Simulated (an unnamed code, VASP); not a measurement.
**C (V_C) in two plane-wave programs**

Wanted: the spread between two codes on one cell, functional and k mesh. The cell is taken from a series of runs on this material, whose earlier steps may have relaxed, scaled, displaced or heated it; both programs get it as it stands.

Method: plane waves, with VASP 6.6.1 beside it; PBE0 form with 17 % exact exchange, in the unnamed code.

In doubt: a hybrid run on one k-point (step 3), which bears on gaps, levels and energies.

## 1. Starting point

The cell holds 31 atoms: 31 C. Cell: a = 6.186 Å, b = 6.186 Å, c = 6.186 Å, α = 109.5°, β = 109.5°, γ = 109.5°. It derives from C (C (Fd-3m)). Nearest the centre at fractional (0.250, 0.250, 0.250): C7 at 1.64 Å, C10 at 1.65 Å, C1 at 1.66 Å, C6 at 1.66 Å, C27 at 2.44 Å, C25 at 2.44 Å, C18 at 2.45 Å, C20 at 2.46 Å.

Structure file:

```cif
data_structure
_symmetry_space_group_name_H-M 'P 1'
_symmetry_Int_Tables_number 1
_cell_length_a 6.1861
_cell_length_b 6.1861
_cell_length_c 6.1861
_cell_angle_alpha 109.471
_cell_angle_beta 109.471
_cell_angle_gamma 109.471
_cell_volume 182.24
loop_
_atom_site_label
_atom_site_type_symbol
_atom_site_fract_x
_atom_site_fract_y
_atom_site_fract_z
_atom_site_occupancy
C1 C 0.97831 0.98960 0.97909 1
C2 C 0.99931 0.24831 0.74827 1
C3 C 0.00426 0.49891 0.49903 1
C4 C 0.99992 0.75432 0.25119 1
C5 C 0.24764 0.99770 0.75442 1
C6 C 0.26085 0.24829 0.52104 1
C7 C 0.23702 0.50700 0.23777 1
C8 C 0.25044 0.75431 0.00071 1
C9 C 0.49873 0.99648 0.49950 1
C10 C 0.52027 0.24832 0.26162 1
C11 C 0.49826 0.49891 0.00503 1
C12 C 0.49391 0.74229 0.74517 1
C13 C 0.75365 0.99771 0.24842 1
C14 C 0.74750 0.24830 0.00010 1
C15 C 0.75056 0.50015 0.75131 1
C16 C 0.74442 0.74231 0.49470 1
C17 C 0.99571 0.99804 0.74801 1
C18 C 0.00620 0.24831 0.49174 1
C19 C 0.99752 0.49861 0.24680 1
C20 C 0.00715 0.76358 0.00792 1
C21 C 0.25203 0.99978 0.50312 1
C22 C 0.24602 0.49859 0.99827 1
C23 C 0.24908 0.74832 0.74988 1
C24 C 0.50238 0.99981 0.25284 1
C25 C 0.49096 0.24829 0.00693 1
C26 C 0.50056 0.49683 0.75166 1
C27 C 0.49186 0.73303 0.49264 1
C28 C 0.74721 0.99803 0.99650 1
C29 C 0.74903 0.24831 0.74981 1
C30 C 0.75089 0.49683 0.50134 1
C31 C 0.74908 0.74831 0.24986 1
```

## 2. VASP: single point, PBE0 form with 17 % exact exchange

With cell and atoms fixed, the geometry can't cause a difference; cores, projectors, grids and the points listed under the comparison can.

Lines of VASP's logs that name or quote its potential files are left out.

The run reads the wave functions of an earlier VASP run, which isn't shown here.

File INCAR:

```
SYSTEM = C
PREC = Accurate
ENCUT = 520
EDIFF = 1E-06
NELM = 100
ISMEAR = 0
SIGMA = 0.01
LREAL = Auto
ALGO = Normal
LHFCALC = .TRUE.
AEXX = 0.17
GGA = PE
LASPH = .TRUE.
NBANDS = 83
PRECFOCK = Fast
LORBIT = 11
LWAVE = .FALSE.
LCHARG = .FALSE.
ISIF = 2
```

File POSCAR:

```
C
1.0
   -3.5715623594      3.5715623594      3.5715623594
    3.5715623594     -3.5715623594      3.5715623594
    3.5715623594      3.5715623594     -3.5715623594
C
31
Direct
    0.9783131324      0.9895989817      0.9790945007
    0.9993074194      0.2483113448      0.7482690990
    0.0042639567      0.4989093715      0.4990284856
    0.9999191512      0.7543157424      0.2511939831
    0.2476446640      0.9977034341      0.7544211676
    0.2608521665      0.2482891015      0.5210408729
    0.2370237915      0.5070017044      0.2377717199
    0.2504394336      0.7543107592      0.0007066474
    0.4987316214      0.9964784962      0.4995037174
    0.5202652227      0.2483186337      0.2616223946
    0.4982593398      0.4989080993      0.0050278371
    0.4939093040      0.7422922925      0.7451689414
    0.7536493432      0.9977133081      0.2484164126
    0.7475047239      0.2482968997      0.0000976763
    0.7505563197      0.5001542287      0.7513135394
    0.7444230581      0.7423080644      0.4946985713
    0.9957118242      0.9980355490      0.7480083482
    0.0062002126      0.2483121550      0.4917393570
    0.9975151563      0.4986103836      0.2467998756
    0.0071469065      0.7635771569      0.0079194794
    0.2520264552      0.9997812609      0.5031218258
    0.2460166531      0.4985919543      0.9982666254
    0.2490774280      0.7483221451      0.7498751240
    0.5023819792      0.9998092634      0.2528434492
    0.4909560539      0.2482898978      0.0069284447
    0.5005565586      0.4968301501      0.7516607824
    0.4918627296      0.7330294779      0.4926445192
    0.7472104689      0.9980286337      0.9964997797
    0.7490281159      0.2483140608      0.7498112047
    0.7508943578      0.4968342606      0.5013417730
    0.7490755283      0.7483051725      0.2498625528
```

File KPOINTS:

```
Automatic mesh
0
Gamma
1 1 1
0 0 0
```

PAW data sets: C (PBE family, release 64).

Started as:

```
$ export OMP_NUM_THREADS=3
$ mpirun -np 1 vasp_gam
```

Numbers of over 12 decimals in the logs are rounded to 6 here.

What it wrote:

```text
[banner, memory and clock lines left out]
running    1 mpi-ranks, on    1 nodes
[...]
Offloading initialized ...    1 GPUs detected
[...]
LDA part: xc-table for (Slater+PW92), standard interpolation
 found WAVECAR, reading the header
 POSCAR, INCAR and KPOINTS ok, starting setup
[...]
reading WAVECAR
 the WAVECAR file was read successfully
 initial charge from wavefunction
 entering main loop
       N       E                     dE             d eps       ncg     rms          rms(c)
DAV:   1    -0.315564241907E+03   -0.31556E+03   -0.18839E+00   180   0.523E+00    0.202E+00
DAV:   2    -0.315564637814E+03   -0.39591E-03   -0.25988E-02   196   0.596E-01    0.114E+00
DAV:   3    -0.315559836748E+03    0.48011E-02   -0.36419E-03   196   0.218E-01    0.621E-01
DAV:   4    -0.315558540494E+03    0.12963E-02   -0.11496E-03   188   0.121E-01    0.330E-01
[...]
DAV:   8    -0.315558077716E+03    0.57673E-05   -0.41847E-06   156   0.812E-03    0.286E-02
DAV:   9    -0.315558076644E+03    0.10718E-05   -0.12615E-06   116   0.485E-03    0.154E-02
DAV:  10    -0.315558076735E+03   -0.90577E-07   -0.39708E-07   108   0.288E-03
   1 F= -.31555808E+03 E0= -.31555808E+03  d E =-.393149E-34
```

Parts of OUTCAR (step 2):

```text
  Total      -12.8323654      9.8624851    -12.8177871     -0.0024424     -0.0169907     -0.0742926
  in kB     -112.8190915     86.7086127   -112.6909218     -0.0214729     -0.1493782     -0.6531629
  external PRESSURE =     -46.2671335 kB  Pullay stress =       0.0000000 kB

 POSITION                                       TOTAL-FORCE (eV/Angst)
 -----------------------------------------------------------------------------------
      3.53721      3.45659      3.53162         0.035646     -0.068772      0.035899
     -0.00974      5.35472      1.78346        -0.010139      0.015851      0.011618
      3.54897      0.01565      0.01480        -0.007061      0.007336      0.003043
      0.01997      1.77434      5.36820         0.007088     -0.009513      0.002416
      5.37334      0.01558      1.75338         0.005526      0.002172      0.002479
      1.81606      1.90580     -0.04250        -0.050559      0.062976      0.055148
      1.81346     -0.11503      1.80812        -0.027338     -0.065300     -0.034494
      1.80213     -1.79708      3.58600         0.010348     -0.008780      0.006647
      3.56174      0.00627      3.55623        -0.012496     -0.015161     -0.016262
     -0.03687      1.90567      1.81064         0.051194      0.066787     -0.053002
      0.02027      0.01564      3.54349        -0.002201      0.004640     -0.005184
      3.54853      1.77430      1.75375         0.004918     -0.008034     -0.005112
      1.75892      0.01555      5.36787        -0.002056      0.008660      0.008029
     -1.78260      1.78330      3.55622         0.013210      0.013241     -0.012628
[...]
-----------------------------------------------------------------------------------
    total drift:                               -0.019067      0.022764     -0.042091

  FREE ENERGIE OF THE ION-ELECTRON SYSTEM (eV)
  ---------------------------------------------------
  free  energy   TOTEN  =      -315.5580767348 eV

  energy  without entropy=     -315.5580767348  energy(sigma->0) =     -315.55807673

[... 3 further parts left out ...]
[key lines of the parts left out:]
E-fermi :  10.4829
```

The run ends at a pressure of -4.63 GPa, with forces up to 0.099 eV/Å.

(Part 1 of 2 ends here.)

[Lines on the potential files, build, host, timing and source positions are cut from VASP's logs without a mark.]

[Logs are printed without paths, hosts, clocks, repeated set-up lines and the standing remarks that a program may print on its own settings, such as how far it seeks lower states.]

[Hosts, paths, dates, database ids (printed as entryN), source tags and the programs' standing remarks are cut or masked in the printed files.]

[VASP runs that did not converge can be left out without a line of their own.]
